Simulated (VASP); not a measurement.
PtTe2 (1T layered) relaxed at rising pressure, in one space group throughout; other phases were not tried. The pressures are those reached. These are PBEsol GGA, VASP's PBE PAW potentials (set 64) (plane waves; VASP) values and carry that method's errors.

```tsv
P (GPa)	V (Å³/atom)	k-mesh
0.05	24.176	9×9×6
4.97	22.837	9×9×6
9.95	21.783	9×9×7
19.95	20.400	9×9×7
29.99	19.389	9×9×7
```

A change of mesh leaves a small step in the series.

**Question.** Fit an equation of state and predict the volume at 44.98 GPa.

**Answer.** Least squares on the third-order Birch-Murnaghan form, P = (3B0/2)(y⁷ − y⁵)[1 + (3/4)(B′ − 4)(y² − 1)] with y = (V0/V)^(1/3), gives V0 = 24.207 Å³/atom, B0 = 70 GPa and B′ = 6.0, and so 18.292 Å³/atom. The run gave 18.293 Å³/atom, +0.0 % from the fit.

Pressures at which the relaxation failed are left out.

The compound is PtTe2 in the 1T layered structure.
